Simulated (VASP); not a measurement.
# Si (P6_3/mmc) in VASP: further runs

One crystal, Si, is run at these levels: BLYP; tasks: single point, relaxation of cell and atoms.

Program: VASP 6.6.1. These are calculated values, not measurements. Logs are shortened: lines on timing, memory, paths and dates and some standing lists are left out, and cuts for length are marked.

## (1) The structure

Symmetry: P6_3/mmc, No. 194, hexagonal system. The conventional cell has a = 2.833 Å, b = 2.833 Å, c = 5.338 Å, α = 90.00°, β = 90.00°, γ = 120.00°. Si (site symmetry -6m2) is surrounded by 12 Si at 2.83 to 3.13 Å.

This isn't the form of Si at room conditions, which is diamond.

## (2) Single point, BLYP

File INCAR:

```
SYSTEM = Si
  AGGAC = 1.0
  AGGAX = 1.0
  ALDAC = 0.0
  ALDAX = 1.0
  ALGO = Normal
  EDIFF = 1E-6
  ENCUT = 520
  GGA = B5
  ISIF = 2
  ISMEAR = -1
  LASPH = .TRUE.
  LCHARG = .TRUE.
  LELF = .TRUE.
  LREAL = .FALSE.
  LVHAR = .TRUE.
  LWAVE = .FALSE.
  NBANDS = 11
  NELM = 80
  PREC = Accurate
  SIGMA = 0.1
```

File KPOINTS:

```
k-points
0
G
  15 15 7
  0 0 0
```

File POSCAR:

```
Si
1.0
    2.8332500391      0.0000000000      0.0000000000
   -1.4166250196      2.4536665092      0.0000000000
    0.0000000000      0.0000000000      5.3381914297
Si
2
Direct
    0.3333333333      0.6666666667      0.2500000000
    0.6666666667      0.3333333333      0.7500000000
```

Potentials or basis: VASP PAW PBE potentials, release 64 (Si).

Run with:

```sh
$ cat potpaw_PBE.64/Si/POTCAR > POTCAR
$ mpirun -np 1 vasp_std > vasp.out
```

OUTCAR:

```text
SYSTEM = Si
   EDIFF = 1E-6
   ENCUT = 520
   GGA = B5
   ISIF = 2
   ISMEAR = -1
   LASPH = .TRUE.
   LREAL = .FALSE.
   NELM = 80
   PREC = Accurate

 ion  position               nearest neighbor table
   1  0.333  0.667  0.250-   2 3.13   2 3.13   2 3.13   2 3.13   2 3.13   2 3.13
   2  0.667  0.333  0.750-   1 3.13   1 3.13   1 3.13   1 3.13   1 3.13   1 3.13

  LATTYP: Found a hexagonal cell.
 ALAT       =     2.8332500391
 C/A-ratio  =     1.8841229528

  Lattice vectors:

 A1 = (   2.8332500391,   0.0000000000,   0.0000000000)
 A2 = (  -1.4166250196,   2.4536665092,   0.0000000000)
 A3 = (   0.0000000000,   0.0000000000,   5.3381914297)

Analysis of symmetry for initial positions (statically):
=====================================================================
 Subroutine PRICEL returns:
 Original cell was already a primitive cell.

 Routine SETGRP: Setting up the symmetry group for a
 hexagonal supercell.

 Subroutine GETGRP returns: Found 24 space group operations
 (whereof 12 operations were pure point group operations)
 out of a pool of 24 trial point group operations.

The static configuration has the point symmetry D_3d.
 The point group associated with its full space group is D_6h.

Analysis of symmetry for dynamics (positions and initial velocities):
=====================================================================
 Subroutine PRICEL returns:
 Original cell was already a primitive cell.

 Routine SETGRP: Setting up the symmetry group for a
 hexagonal supercell.

 Subroutine GETGRP returns: Found 24 space group operations
 (whereof 12 operations were pure point group operations)
 out of a pool of 24 trial point group operations.

The dynamic configuration has the point symmetry D_3d.
 The point group associated with its full space group is D_6h.

 Subroutine INISYM returns: Found 24 space group operations
 (whereof 12 operations are pure point group operations),
 and found     1 'primitive' translations

----------------------------------------------------------------------------------------

                                     Primitive cell

  volume of cell :      37.1103

  direct lattice vectors                    reciprocal lattice vectors
     2.833250039  0.000000000  0.000000000     0.352951553  0.203776674  0.000000000
    -1.416625020  2.453666509  0.000000000     0.000000000  0.407553348  0.000000000
     0.000000000  0.000000000  5.338191430     0.000000000  0.000000000  0.187329363

  length of vectors
     2.833250039  2.833250039  5.338191430     0.407553348  0.407553348  0.187329363

  position of ions in fractional coordinates (direct lattice)
     0.333333333  0.666666667  0.250000000
     0.666666667  0.333333333  0.750000000

  ion indices of the primitive-cell ions
   primitive index   ion index
                 1           1
                 2           2

----------------------------------------------------------------------------------------

 KPOINTS: k-points

Automatic generation of k-mesh.
 Grid dimensions read from file:
 generate k-points for:   15   15    7

 Generating k-lattice:

  Cartesian coordinates                     Fractional coordinates (reciprocal lattice)
     0.023530104  0.013585112  0.000000000     0.066666667  0.000000000  0.000000000
     0.000000000  0.027170223  0.000000000     0.000000000  0.066666667  0.000000000
     0.000000000  0.000000000  0.026761338     0.000000000  0.000000000  0.142857143

  Length of vectors
     0.027170223  0.027170223  0.026761338

  Shift w.r.t. Gamma in fractional coordinates (k-lattice)
     0.000000000  0.000000000  0.000000000

 Subroutine IBZKPT returns following result:
 ===========================================

 Found    108 irreducible k-points:

 Following reciprocal coordinates:
            Coordinates               Weight
  0.000000  0.000000  0.000000      1.000000
  0.066667 -0.000000  0.000000      6.000000
  0.133333  0.000000  0.000000      6.000000
  0.200000  0.000000  0.000000      6.000000
  0.266667  0.000000  0.000000      6.000000
  0.333333 -0.000000  0.000000      6.000000
[... 16 lines left out ...]
  0.333333  0.200000  0.000000     12.000000
  0.400000  0.200000  0.000000      6.000000
 [... further k-points ...]
   k-points           NKPTS =    108   k-points in BZ     NKDIM =    108   number of bands    NBANDS=     11
   number of dos      NEDOS =    301   number of ions     NIONS =      2
   total plane-waves  NPLWV =  23040
   dimension x,y,z NGX =    24 NGY =   24 NGZ =   40
   dimension x,y,z NGXF=    48 NGYF=   48 NGZF=   80
   ions per type =               2
   NGX,Y,Z   is equivalent  to a cutoff of  14.08, 14.08, 12.46 a.u.
   NGXF,Y,Z  is equivalent  to a cutoff of  28.16, 28.16, 24.91 a.u.
 SYSTEM =  Si
   PREC   = accura    normal or accurate (medium, high low for compatibility)
   ISTART =      0    job   : 0-new  1-cont  2-samecut
   ICHARG =      2    charge: 1-file 2-atom 10-const
   ISPIN  =      1    spin polarized calculation?
   LNONCOLLINEAR =      F non collinear calculations
   LSORBIT =      F    spin-orbit coupling
   LASPH  =      T    aspherical Exc in radial PAW
   ENCUT  =  520.0 eV  38.22 Ry    6.18 a.u.   5.27  5.27  9.93*2*pi/ulx,y,z
   NELM   =     80;   NELMIN=  2; NELMDL= -5     # of ELM steps
   EDIFF  = 0.1E-05   stopping-criterion for ELM
   LREAL  =      F    real-space projection
   EDIFFG = 0.1E-04   stopping-criterion for IOM
   NSW    =      0    number of steps for IOM
   IBRION =     -1    ionic relax: 0-MD 1-quasi-New 2-CG
   NFREE  =      0    steps in history (QN), initial steepest desc. (CG)
   ISIF   =      2    stress and relaxation
   ISYM   =      2    0-nonsym 1-usesym 2-fastsym
   POTIM  = 0.5000    time-step for ionic-motion
   TEBEG  =    0.0;   TEEND  =   0.0 temperature during run
   PSTRESS=    0.0 pullay stress
   NELECT =       8.0000    total number of electrons
   NUPDOWN=      -1.0000    fix difference up-down
   EMIN   =  10.00;   EMAX   =-10.00  energy-range for DOS
   EFERMI =   0.00;   METHOD = LEGACY
   ISMEAR =    -1;   SIGMA  =   0.10  broadening in eV -4-tet -1-fermi 0-gaus
   EFERMI_NEDOS =   21; number of points for ismear=-14 and -15
   IALGO  =     38    algorithm
   IMIX   =      4    mixing-type and parameters
     AMIX     =   0.40;   BMIX     =  1.00
     AMIX_MAG =   1.60;   BMIX_MAG =  1.00
  volume/ion in A,a.u.               =      18.56       125.22
  Fermi-wavevector in a.u.,A,eV,Ry     =   0.981612  1.854978 13.110065  0.963563
  Thomas-Fermi vector in A             =   2.112632
   LORBIT       =      0    0 simple, 1 ext, 2 COOP (PROOUT), +10 PAW based schemes
   GGA     = B5    functional components
   LHFCALC =     F    Hartree Fock is set to
   AEXX    =    0.0000 exact exchange contribution
   IVDW    =     0    specifies the selected vdW correction
   LEPSILON=     F    determine dielectric tensor
   LRPA    =     F    only Hartree local field effects (RPA)
 non-spin polarized calculation
  energy-cutoff  :      520.00
  volume of cell :       37.11
 maximum number of plane-waves:      1011
 NGX is ok and might be reduce to    24
   NGX = 11   NGY = 11   NGZ = 19

 number of electron       8.0000000 magnetization

 Free energy of the ion-electron system (eV)
  ---------------------------------------------------
  ext. energy  EPLUGINS =         0.00000000
  ---------------------------------------------------
  free energy    TOTEN  =        -7.56322081 eV

  energy without entropy =       -7.53182279  energy(sigma->0) =       -7.54752180

 E-fermi :   7.5439     XC(G=0):  -9.5224

 val. band max:        7.5303908304   @ k =   0.3333   0.2000   0.1429
 cond. band min:       7.5514009775   @ k =   0.4000   0.2000   0.0000
 fundamental gap:      0.0210101471
 Fermi energy:         7.5438600315

 k-point     1 :       0.0000    0.0000    0.0000
  band No.  band energies     occupation
      1      -4.7094      2.00000
      2      -1.0695      2.00000
      3       2.0106      2.00000
      4      13.1765      0.00000
      5      15.7015      0.00000
      6      15.7015      0.00000
      7      16.0083      0.00000
      8      16.8013      0.00000
      9      16.8013      0.00000
     10      19.7757      0.00000
     11      19.7758      0.00000

 k-point     2 :       0.0667   -0.0000    0.0000
  band No.  band energies     occupation
      1      -4.6031      2.00000
      2      -0.9647      2.00000
      3       2.1121      2.00000
      4      13.2249      0.00000
      5      14.4489      0.00000
      6      15.1192      0.00000
      7      15.7067      0.00000
      8      16.8446      0.00000
      9      16.8704      0.00000
     10      18.9177      0.00000
     11      19.9403      0.00000

 k-point     3 :       0.1333    0.0000    0.0000
  band No.  band energies     occupation
      1      -4.2847      2.00000
      2      -0.6509      2.00000
      3       2.4161      2.00000
      4      12.2788      0.00000
      5      13.3422      0.00000
      6      14.1911      0.00000
      7      14.6163      0.00000
      8      16.3773      0.00000
      9      16.6993      0.00000
     10      17.8344      0.00000
     11      19.9098      0.00000
[... 267 lines left out ...]
 k-point    23 :       0.3333    0.2000    0.0000
  band No.  band energies     occupation
      1       0.3800      2.00000
      2       3.2835      2.00000
      3       4.2644      2.00000
      4       6.5518      1.99990
      5       6.7699      1.99913
      6       7.2605      1.88891
      7       9.8820      0.00000
      8       9.9396      0.00000
      9      13.8806      0.00000
     10      18.9383      0.00000
     11      19.8279      0.00000

 k-point    24 :       0.4000    0.2000    0.0000
  band No.  band energies     occupation
      1       1.4546      2.00000
      2       2.2349      2.00000
      3       5.2052      2.00000
      4       5.6081      2.00000
      5       6.7725      1.99911
      6       7.5514      0.96231
      7       9.0041      0.00000
      8       9.8427      0.00000
      9      13.7123      0.00000
     10      19.6090      0.00000
     11      19.8024      0.00000

 [... further k-points ...]

------------------------ aborting loop because EDIFF is reached ----------------------------------------

  FORCE on cell =-STRESS in cart. coord.  units (eV):
  Direction    XX          YY          ZZ          XY          YZ          ZX
  --------------------------------------------------------------------------------------
  -------------------------------------------------------------------------------------
  Total       -1.0187492     -1.0187492     -1.1347086      0.0000000      0.0000000      0.0000000
  in kB      -43.9828405    -43.9828405    -48.9892009      0.0000000      0.0000000      0.0000000
  external PRESSURE =     -45.6516273 kB  Pullay stress =       0.0000000 kB

 VOLUME and BASIS-vectors are now :
 -----------------------------------------------------------------------------
  energy-cutoff  :      520.00
  volume of cell :       37.11
      direct lattice vectors                 reciprocal lattice vectors
     2.833250039  0.000000000  0.000000000     0.352951553  0.203776674  0.000000000
    -1.416625020  2.453666509  0.000000000     0.000000000  0.407553348  0.000000000
     0.000000000  0.000000000  5.338191430     0.000000000  0.000000000  0.187329363

 POSITION                                       TOTAL-FORCE (eV/Angst)
 -----------------------------------------------------------------------------------
     -0.00000      1.63578      1.33455        -0.000000     -0.000000      0.000000
      1.41663      0.81789      4.00364         0.000000      0.000000      0.000000
 -----------------------------------------------------------------------------------
    total drift:                               -0.000000      0.000000     -0.000000

  FREE ENERGIE OF THE ION-ELECTRON SYSTEM (eV)
  ---------------------------------------------------
  free  energy   TOTEN  =        -7.5632208125 eV

  energy  without entropy=       -7.5318227925  energy(sigma->0) =       -7.54752180
```

It took 19 s on 1 thread of Intel Xeon Platinum 8488C (Sapphire Rapids), shared host; peak memory 0.17 GiB.

What came out:

| Property | Result |
| --- | --- |
| Free energy | -7.5632 eV |
| Pressure | -4.6 GPa |
| Band gap on the k mesh | none (metal or under the smearing width) |

Caveat: the PAW data sets were made with another functional, which shifts forces and pressure a little.

## (3) Relaxation of cell and atoms, BLYP

This run uses another cell than the first one, of 15.02 Å³/atom, 0.809 times its volume.

File INCAR:

```
PREC     = Accurate       # precision mode
ENCUT    = 600            # plane-wave cutoff, eV
EDIFF    = 1E-6           # SCF threshold, eV
ISMEAR   = -1             # smearing method
SIGMA    = 0.1            # smearing width, eV
LREAL    = False          # projectors in reciprocal space
LASPH    = True           # aspherical terms in the spheres
NELM     = 60             # most SCF steps
ALGO     = Normal         # electronic algorithm
ISIF     = 3              # what is computed and relaxed
LWAVE    = False          # write WAVECAR
LCHARG   = False          # write CHGCAR
GGA      = B5             # functional
ALDAX    = 1.0          
AGGAX    = 1.0          
AGGAC    = 1.0          
ALDAC    = 0.0          
IBRION   = 2              # ionic algorithm
NSW      = 80             # ionic steps
EDIFFG   = -0.01          # ionic threshold
```

File KPOINTS:

```
Automatic mesh
0
Gamma
  13 13 7
```

File POSCAR:

```
Si
1.0
    2.7691764586      0.0000000000      0.0000000000
   -1.3845882293      2.3981771607      0.0000000000
    0.0000000000      0.0000000000      4.5220651569
Si
2
Direct
    0.3333333333      0.6666666667      0.2500000000
    0.6666666667      0.3333333333      0.7500000000
```

Potentials or basis: VASP PAW PBE potentials, release 64 (Si).

Run with:

```sh
$ cat potpaw_PBE.64/Si/POTCAR > POTCAR
$ mpirun -np 1 vasp_std > vasp.out
```

Run time: 2.5 min. Hardware: 1 thread of Intel Xeon Platinum 8488C (Sapphire Rapids), shared host; peak memory 0.16 GiB.

The run converged. Its results:

- Free energy: -7.6206 eV
- Relaxed volume: 16.67 Å³/atom
- Relaxed cell: a = 2.734 Å, b = 2.734 Å, c = 5.152 Å, α = 90.00°, β = 90.00°, γ = 120.00°
- Space group after relaxing (to 0.05 Å): P6_3/mmc (No. 194)
- Energy gained by relaxing: 37.0 meV/atom
- Ionic steps: 21
- Pressure after relaxing: 0.0 GPa
- Band gap on the k mesh: none (metal or under the smearing width)

The path:
```
step  energy change (eV)  largest force (eV/Å)  pressure (GPa)  volume (Å³)
   1              0.0000                0.0000            5.96        30.03
   2             -0.0477                0.0000            0.51        32.52
   3             -0.0482                0.0000           -0.04        32.85
   4             -0.0482                0.0000            0.05        32.79
   5             -0.0484                0.0000            0.05        32.79
   6             -0.0493                0.0000            0.07        32.78
   7             -0.0515                0.0000            0.16        32.76
   8             -0.0565                0.0000            0.51        32.70
   9             -0.0689                0.0000            1.22        32.51
  10              0.0029                0.0000            4.86        31.91
  11             -0.0696                0.0000            1.56        32.44
  12             -0.0700                0.0000            1.43        32.46
  13             -0.0701                0.0000            1.43        32.47
  14             -0.0703                0.0000            1.42        32.50
  15             -0.0702                0.0000            1.42        32.54
  16             -0.0703                0.0000            1.42        32.51
  17             -0.0705                0.0000            1.41        32.53
  18             -0.0709                0.0000            1.29        32.58
  19             -0.0717                0.0000            1.10        32.69
  20             -0.0730                0.0000            0.73        32.91
  21             -0.0739                0.0000            0.00        33.34
```

Final structure:
```cif
data_structure
_symmetry_space_group_name_H-M 'P 1'
_symmetry_Int_Tables_number 1
_cell_length_a 2.7339
_cell_length_b 2.7339
_cell_length_c 5.1515
_cell_angle_alpha 90.000
_cell_angle_beta 90.000
_cell_angle_gamma 120.000
_cell_volume 33.34
loop_
_atom_site_label
_atom_site_type_symbol
_atom_site_fract_x
_atom_site_fract_y
_atom_site_fract_z
_atom_site_occupancy
Si1 Si 0.33333 0.66667 0.25000 1
Si2 Si 0.66667 0.33333 0.75000 1
```

Levels at points of the mesh, in eV from the Fermi level:
```
           k point  band 1  band 2  band 3  band 4  band 5  band 6  band 7  band 8
(0.00, 0.00, 0.00)  -13.18   -9.06   -6.27    6.24    8.56    9.07    9.07   10.23
```

Caveat: the PAW data sets were made with another functional, which shifts forces and pressure a little.

## (4) Single point, BLYP

This run uses another cell than the first one, of 16.57 Å³/atom, 0.893 times its volume.

File INCAR:

```
SYSTEM = Si
PREC     = Accurate       ! precision mode
ENCUT    = 520            ! plane-wave cutoff, eV
EDIFF    = 1E-7           ! SCF threshold, eV
ISMEAR   = -1             ! smearing method
SIGMA    = 0.1            ! smearing width, eV
LREAL    = .False.        ! projectors in reciprocal space
LASPH    = .True.         ! aspherical terms in the spheres
NELM     = 80             ! most SCF steps
ALGO     = Normal         ! electronic algorithm
ISIF     = 2              ! what is computed and relaxed
LWAVE    = .False.        ! write WAVECAR
LCHARG   = .False.        ! write CHGCAR
GGA      = B5             ! functional
ALDAX    = 1.0          
AGGAX    = 1.0          
AGGAC    = 1.0          
ALDAC    = 0.0          
NBANDS   = 11             ! bands
```

File KPOINTS:

```
Automatic mesh
0
Gamma
  22 22 10
  0 0 0
```

File POSCAR:

```
Si
1.0
    2.7282169065      0.0000000000      0.0000000000
   -1.3641084533      2.3627051481      0.0000000000
    0.0000000000      0.0000000000      5.1402960937
Si
2
Direct
    0.3333333333      0.6666666667      0.2500000000
    0.6666666667      0.3333333333      0.7500000000
```

Run with:

```sh
$ cat potpaw_PBE.64/Si/POTCAR > POTCAR
$ mpirun -np 1 vasp_std > vasp.out
```

It took 48 s on 1 thread of Intel Xeon Platinum 8488C (Sapphire Rapids), shared host; peak memory 0.2 GiB.

It converged, with:

```
Free energy            : -7.6175 eV
Pressure               : 0.3 GPa
Band gap on the k mesh : none (metal or under the smearing width)
```

Stress tensor (GPa, compression positive):
```
 0.62  0.00  0.00
 0.00  0.62  0.00
 0.00  0.00 -0.22
```

Levels at points of the mesh, in eV from the Fermi level:
```
           k point  band 1  band 2  band 3  band 4  band 5  band 6  band 7  band 8  band 9
(0.00, 0.00, 0.00)  -13.18   -9.03   -6.27    6.33    8.62    9.17    9.17   10.34   10.34
(0.50, 0.00, 0.00)   -7.12   -6.46   -2.79   -2.76   -0.89    0.77    4.38    6.74    7.36
(0.00, 0.00, 0.50)  -11.88  -11.88   -0.95   -0.95    9.95    9.95    9.95    9.95   12.45
(0.50, 0.00, 0.50)   -5.85   -5.85   -5.20   -5.20    3.81    3.81    5.44    5.44    6.35
```

Caveat: the PAW data sets were made with another functional, which shifts forces and pressure a little.

## (5) Overview

```csv
task,cell,k mesh,cutoff (eV),gap on the mesh (eV),pressure (GPa)
single point,"P6_3/mmc, 18.56 Å³/atom",15 × 15 × 7,520,none,-4.6
relaxation of cell and atoms,relaxed,13 × 13 × 7,600,none,0.0
single point,"P6_3/mmc, 16.57 Å³/atom",22 × 22 × 10,520,none,0.3
```

Alike in all rows: level BLYP; potentials or basis VASP PAW PBE potentials, release 64 (Si); no spin polarisation; smearing fermi-dirac 0.1 eV.

Caveats: the PAW data sets were made with another functional, which shifts forces and pressure a little.

Absolute energies hang on the potentials; compare differences alone.
